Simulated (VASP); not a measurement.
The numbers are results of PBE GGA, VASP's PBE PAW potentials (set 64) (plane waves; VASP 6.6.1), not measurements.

Input for VASP

**POSCAR**
```
SrTiO3 on BaTiO3
29.05750
  0.1343887120   0.0000000000   0.0000000000
  0.0000000000   0.1343887120   0.0000000000
  0.0000000000   0.0000000000   1.0000000000
Ti O Ba Sr
4 12 2 2
Cartesian
  0.0671943560   0.0671943560   0.2360813307
  0.0671943560   0.0671943560   0.3794820818
  0.0000000000   0.0671943560   0.5656031495
  0.0000000000   0.0671943560   0.7022567439
  0.0000000000   0.0671943560   0.2303087942
  0.0671943560   0.0000000000   0.2302843705
  0.0000000000   0.0671943560   0.3763877470
  0.0671943560   0.0671943560   0.3011703487
  0.0671943560   0.0000000000   0.3761165354
  0.0671943560   0.0671943560   0.4447157096
  0.0671943560   0.0671943560   0.5631254430
  0.0000000000   0.0000000000   0.5558313414
  0.0671943560   0.0671943560   0.6991131314
  0.0000000000   0.0671943560   0.6291699243
  0.0000000000   0.0000000000   0.6984544187
  0.0000000000   0.0671943560   0.7680350586
  0.0000000000   0.0000000000   0.3013242772
  0.0000000000   0.0000000000   0.4470882592
  0.0671943560   0.0000000000   0.6250096810
  0.0671943560   0.0000000000   0.7589386540
```

### KPOINTS
```
Automatic mesh
0
Gamma
6 6 1
0 0 0
```

INCAR:
```
! general
SYSTEM   =  SrTiO3 on BaTiO3
PREC     =  Normal
ENCUT    =  450   ! plane-wave cut-off (eV)
LREAL    =  Auto
LASPH    =  .TRUE.   ! aspherical one-centre terms
SYMPREC  =  1E-4

! electronic loop
EDIFF    =  1E-6   ! SCF stop (eV)
NELM     =  100   ! most electronic steps
NELMIN   =  4
ALGO     =  Normal   ! blocked Davidson
LMAXMIX  =  4   ! l cut-off of mixed one-centre charges

! smearing
ISMEAR   =  1   ! Methfessel-Paxton
SIGMA    =  0.1

! functional
GGA      =  PE

! output
LWAVE    =  .FALSE.
LCHARG   =  .FALSE.
LORBIT   =  11   ! lm-projected
LVHAR    =  .TRUE.

! other
LDIPOL   =  .TRUE.
IDIPOL   =  3
DIPOL    =  0.5 0.5 0.5
```

POTCAR, in this order: Ti O Ba_sv Sr_sv (PBE.64 set). Program: vasp_std. Read from the step before: WAVECAR.

**Question.** What will the output report for the number of irreducible k-points (NKPTS), largest plane-wave count, number of space-group operations, FFT grid (NGX, NGY, NGZ)?

**Answer.** 
- number of irreducible k-points (NKPTS): 16
- largest plane-wave count: 9654
- number of space-group operations: 4
- FFT grid (NGX, NGY, NGZ): 20 × 20 × 160

The cell is a stack of two materials on one in-plane lattice.
